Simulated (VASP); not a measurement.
# CdPd (P4/mmm) in VASP: notebook, part 2 of 2

VASP 6.6.1.

### Step 3. Relaxation of cell and atoms, r2SCAN

This run uses another cell than the first one, of 17.93 Å³/atom.

The input, POSCAR:

```
CdPd
1.0
    4.1550000000      0.0000000000      0.0000000000
    0.0000000000      4.1550000000      0.0000000000
    0.0000000000      0.0000000000      4.1550000000
Pd Cd
2 2
Direct
    0.0000000000      0.0000000000      0.0000000000
    0.0000000000      0.5000000000      0.5000000000
    0.5000000000      0.0000000000      0.5000000000
    0.5000000000      0.5000000000      0.0000000000
```

The input, INCAR.step1:

```
ALGO = Normal
EDIFF = 1E-4
ENCUT = 600
GGA = PE
ISMEAR = 1
LASPH = T
LCHARG = F
LREAL = F
LWAVE = T
NELM = 100
PREC = Accurate
SIGMA = 0.1
```

The input, INCAR.step2:

```
ALGO = Normal
EDIFF = 1E-6
EDIFFG = -0.01
ENCUT = 600
IBRION = 2
ISIF = 3
ISMEAR = 1
ISTART = 1
LASPH = T
LCHARG = F
LMIXTAU = T
LREAL = F
LWAVE = F
METAGGA = R2SCAN
NELM = 100
NSW = 60
PREC = Accurate
SIGMA = 0.1
```

The input, KPOINTS:

```
k-points
0
Gamma
  5 5 5
```

Potentials or basis: VASP PAW PBE potentials, release 64 (Pd, Cd).

Launch:

```
$ cat potpaw_PBE.64/Pd/POTCAR potpaw_PBE.64/Cd/POTCAR > POTCAR
$ cp INCAR.step1 INCAR
$ mpirun -np 1 vasp_std > vasp.out
$ cp INCAR.step2 INCAR
$ mpirun -np 1 vasp_std > vasp.out
```

OUTCAR:

```text
EDIFF = 1E-6
   EDIFFG = -0.01
   ENCUT = 600
   IBRION = 2
   ISIF = 3
   ISMEAR = 1
   ISTART = 1
   LASPH = T
   LREAL = F
   METAGGA = R2SCAN
   NELM = 100
   NSW = 60
   PREC = Accurate

 ion  position               nearest neighbor table
   1  0.000  0.000  0.000-   2 2.94   3 2.94   4 2.94   2 2.94   3 2.94   2 2.94   4 2.94   2 2.94
                             3 2.94   4 2.94   3 2.94   4 2.94
   2  0.000  0.500  0.500-   1 2.94   3 2.94   4 2.94   1 2.94   4 2.94   1 2.94   3 2.94   1 2.94
                             3 2.94   4 2.94   4 2.94   3 2.94
   3  0.500  0.000  0.500-   1 2.94   2 2.94   4 2.94   1 2.94   4 2.94   2 2.94   4 2.94   4 2.94
                             1 2.94   2 2.94   1 2.94   2 2.94
   4  0.500  0.500  0.000-   1 2.94   2 2.94   3 2.94   2 2.94   3 2.94   1 2.94   3 2.94   3 2.94
                             1 2.94   2 2.94   2 2.94   1 2.94

  LATTYP: Found a simple cubic cell.
 ALAT       =     4.1550000000

  Lattice vectors:

 A1 = (   4.1550000000,   0.0000000000,   0.0000000000)
 A2 = (   0.0000000000,   4.1550000000,   0.0000000000)
 A3 = (   0.0000000000,   0.0000000000,   4.1550000000)

Analysis of symmetry for initial positions (statically):
=====================================================================
 Subroutine PRICEL returns following result:

  LATTYP: Found a simple tetragonal cell.
 ALAT       =     2.9380286758
 C/A-ratio  =     1.4142135624

  Lattice vectors:

 A1 = (   0.0000000000,   2.0775000000,  -2.0775000000)
 A2 = (   0.0000000000,   2.0775000000,   2.0775000000)
 A3 = (   4.1550000000,   0.0000000000,   0.0000000000)

   2 primitive cells build up your supercell.

 Routine SETGRP: Setting up the symmetry group for a
 simple cubic supercell.

 Subroutine GETGRP returns: Found 16 space group operations
 (whereof 16 operations were pure point group operations)
 out of a pool of 48 trial point group operations.

The static configuration has the point symmetry D_4h.

Analysis of symmetry for dynamics (positions and initial velocities):
=====================================================================
 Subroutine PRICEL returns following result:

  LATTYP: Found a simple tetragonal cell.
 ALAT       =     2.9380286758
 C/A-ratio  =     1.4142135624

  Lattice vectors:

 A1 = (   0.0000000000,   2.0775000000,  -2.0775000000)
 A2 = (   0.0000000000,   2.0775000000,   2.0775000000)
 A3 = (   4.1550000000,   0.0000000000,   0.0000000000)

   2 primitive cells build up your supercell.

 Routine SETGRP: Setting up the symmetry group for a
 simple cubic supercell.

 Subroutine GETGRP returns: Found 16 space group operations
 (whereof 16 operations were pure point group operations)
 out of a pool of 48 trial point group operations.

The dynamic configuration has the point symmetry D_4h.

 Subroutine INISYM returns: Found 16 space group operations
 (whereof 16 operations are pure point group operations),
 and found     2 'primitive' translations

----------------------------------------------------------------------------------------

                                     Primitive cell

  volume of cell :      35.8660

  direct lattice vectors                    reciprocal lattice vectors
     0.000000000  2.077500000 -2.077500000     0.000000000  0.240673887 -0.240673887
     0.000000000  2.077500000  2.077500000     0.000000000  0.240673887  0.240673887
[... 46 lines left out ...]
  0.000000  0.400000  0.000000      4.000000
  0.200000  0.200000  0.000000      8.000000
[... 10 lines left out ...]
  0.200000  0.400000  0.400000      8.000000
  0.400000  0.400000  0.400000      8.000000
   k-points           NKPTS =     18   k-points in BZ     NKDIM =     18   number of bands    NBANDS=     26
   number of dos      NEDOS =    301   number of ions     NIONS =      4
   total plane-waves  NPLWV =  46656
   dimension x,y,z NGX =    36 NGY =   36 NGZ =   36
   dimension x,y,z NGXF=    72 NGYF=   72 NGZF=   72
   ions per type =               2   2
   NGX,Y,Z   is equivalent  to a cutoff of  14.40, 14.40, 14.40 a.u.
   NGXF,Y,Z  is equivalent  to a cutoff of  28.81, 28.81, 28.81 a.u.
 SYSTEM =  unknown system
   PREC   = accura    normal or accurate (medium, high low for compatibility)
   ISTART =      1    job   : 0-new  1-cont  2-samecut
   ICHARG =      0    charge: 1-file 2-atom 10-const
   ISPIN  =      1    spin polarized calculation?
   LNONCOLLINEAR =      F non collinear calculations
   LSORBIT =      F    spin-orbit coupling
   LASPH  =      T    aspherical Exc in radial PAW
   ENCUT  =  600.0 eV  44.10 Ry    6.64 a.u.   8.30  8.30  8.30*2*pi/ulx,y,z
   NELM   =    100;   NELMIN=  2; NELMDL=  0     # of ELM steps
   EDIFF  = 0.1E-05   stopping-criterion for ELM
   LREAL  =      F    real-space projection
   EDIFFG = -.1E-01   stopping-criterion for IOM
   NSW    =     60    number of steps for IOM
   IBRION =      2    ionic relax: 0-MD 1-quasi-New 2-CG
   NFREE  =      1    steps in history (QN), initial steepest desc. (CG)
   ISIF   =      3    stress and relaxation
   ISYM   =      2    0-nonsym 1-usesym 2-fastsym
   POTIM  = 0.5000    time-step for ionic-motion
   TEBEG  =    0.0;   TEEND  =   0.0 temperature during run
   PSTRESS=    0.0 pullay stress
   NELECT =      44.0000    total number of electrons
   NUPDOWN=      -1.0000    fix difference up-down
   EMIN   =  10.00;   EMAX   =-10.00  energy-range for DOS
   EFERMI =   0.00;   METHOD = LEGACY
   ISMEAR =     1;   SIGMA  =   0.10  broadening in eV -4-tet -1-fermi 0-gaus
   EFERMI_NEDOS =   21; number of points for ismear=-14 and -15
   IALGO  =     38    algorithm
   IMIX   =      4    mixing-type and parameters
     AMIX     =   0.40;   BMIX     =  1.00
     AMIX_MAG =   1.60;   BMIX_MAG =  1.00
  volume/ion in A,a.u.               =      17.93       121.02
  Fermi-wavevector in a.u.,A,eV,Ry     =   1.390982  2.628574 26.324955  1.934830
  Thomas-Fermi vector in A             =   2.514864
   LORBIT       =      0    0 simple, 1 ext, 2 COOP (PROOUT), +10 PAW based schemes
   METAGGA = R2SCAN    functional components
   LHFCALC =     F    Hartree Fock is set to
   AEXX    =    0.0000 exact exchange contribution
   IVDW    =     0    specifies the selected vdW correction
   LEPSILON=     F    determine dielectric tensor
   LRPA    =     F    only Hartree local field effects (RPA)
 conjugate gradient relaxation of ions
 non-spin polarized calculation
 Methfessel and Paxton  Order N= 1 SIGMA  =   0.10
  energy-cutoff  :      600.00
  volume of cell :       71.73
 maximum number of plane-waves:      2425
 NGX is ok and might be reduce to    36
   NGX = 17   NGY = 17   NGZ = 17

--------------------------------------- Ionic step        1  -------------------------------------------

 number of electron      44.0000009 magnetization

 Free energy of the ion-electron system (eV)
  ---------------------------------------------------
  ext. energy  EPLUGINS =         0.00000000
  ---------------------------------------------------
  free energy    TOTEN  =       -87.56870467 eV

  energy without entropy =      -87.56605581  energy(sigma->0) =      -87.56782172

------------------------ aborting loop because EDIFF is reached ----------------------------------------

  FORCE on cell =-STRESS in cart. coord.  units (eV):
  Direction    XX          YY          ZZ          XY          YZ          ZX
  --------------------------------------------------------------------------------------
  -------------------------------------------------------------------------------------
  Total       -4.3727974     -1.2300698     -1.2300698      0.0000000      0.0000000      0.0000000
  in kB      -97.6690263    -27.4743397    -27.4743397      0.0000000      0.0000000      0.0000000
  external PRESSURE =     -50.8725686 kB  Pullay stress =       0.0000000 kB
[... 95 lines left out ...]
  FREE ENERGIE OF THE ION-ELECTRON SYSTEM (eV)
  ---------------------------------------------------
  free  energy   TOTEN  =       -87.6697414068 eV

  energy  without entropy=      -87.6651847741  energy(sigma->0) =      -87.66822253

[... ionic steps 4 to 9 ...]

--------------------------------------- Ionic step       10  -------------------------------------------

 number of electron      43.9999995 magnetization

------------------------ aborting loop because EDIFF is reached ----------------------------------------
[... 71 lines left out ...]
--------------------------------------- Ionic step       12  -------------------------------------------

 number of electron      43.9999994 magnetization

 Free energy of the ion-electron system (eV)
  ---------------------------------------------------
  ext. energy  EPLUGINS =         0.00000000
  ---------------------------------------------------
  free energy    TOTEN  =       -87.78784489 eV

  energy without entropy =      -87.78978875  energy(sigma->0) =      -87.78849284

 E-fermi :   6.0610     XC(G=0): -13.1678

 val. band max:        5.9994736722   @ k =   0.0000   0.0000   0.0000
 cond. band min:       6.1239492823   @ k =   0.2000   0.4000   0.4000
 fundamental gap:      0.1244756102
 Fermi energy:         6.0610052730

 k-point     1 :       0.0000    0.0000    0.0000
  band No.  band energies     occupation
      1      -3.6921      2.00000
      2      -3.6740      2.00000
      3      -3.5100      2.00000
      4      -3.2475      2.00000
      5      -3.2475      2.00000
      6      -3.0219      2.00000
[... 542 lines left out ...]
  FREE ENERGIE OF THE ION-ELECTRON SYSTEM (eV)
  ---------------------------------------------------
  free  energy   TOTEN  =       -87.7878448896 eV

  energy  without entropy=      -87.7897887479  energy(sigma->0) =      -87.78849284

 reached required accuracy - stopping structural energy minimisation
```

Wall time 24 min (1 thread of AMD EPYC 7R43 (Zen 3), shared host); peak memory 0.21 GiB.

Results:

```yaml
Free_energy: -87.7878 eV
Relaxed_volume: 17.07 Å³/atom
Relaxed_cell: a = 3.576 Å, b = 4.370 Å, c = 4.370 Å, α = 90.00°, β = 90.00°, γ = 90.00°
Space_group_after_relaxing_to_0.1_Å: P4/mmm (No. 123)
Energy_gained_by_relaxing: 54.8 meV/atom
Ionic_steps: 12
Pressure_after_relaxing: 0.0 GPa
Band_gap_on_the_k_mesh: zero (bands 22 and 23 overlap by 1.54 eV)
```

The path:
| step | energy change (eV) | largest force (eV/Å) | pressure (GPa) | volume (Å³) |
| --- | --- | --- | --- | --- |
| 1 | 0.0000 | 0.0000 | -5.09 | 71.73 |
| 2 | -0.0841 | 0.0000 | 5.19 | 65.95 |
| 3 | -0.1010 | 0.0000 | 1.83 | 67.53 |
| 4 | -0.1522 | 0.0000 | 1.08 | 67.87 |
| 5 | -0.1998 | 0.0000 | -0.26 | 68.33 |
| 6 | -0.1882 | 0.0000 | -0.06 | 68.59 |
| 7 | -0.2185 | 0.0000 | -0.48 | 68.58 |
| 8 | -0.2184 | 0.0000 | -0.53 | 68.54 |
| 9 | -0.2187 | 0.0000 | -0.52 | 68.55 |
| 10 | -0.2187 | 0.0000 | -0.49 | 68.56 |
| 11 | -0.2175 | 0.0000 | 0.95 | 67.80 |
| 12 | -0.2191 | 0.0000 | 0.00 | 68.29 |

Final structure:
```
CELL_PARAMETERS angstrom
3.57628 0.00000 0.00000
0.00000 4.36994 0.00000
0.00000 0.00000 4.36994
ATOMIC_POSITIONS crystal
Pd 0.00000 0.00000 0.00000
Pd 0.00000 0.50000 0.50000
Cd 0.50000 0.00000 0.50000
Cd 0.50000 0.50000 0.00000
```

Caveat: the PAW data sets were made with another functional, which shifts forces and pressure a little.
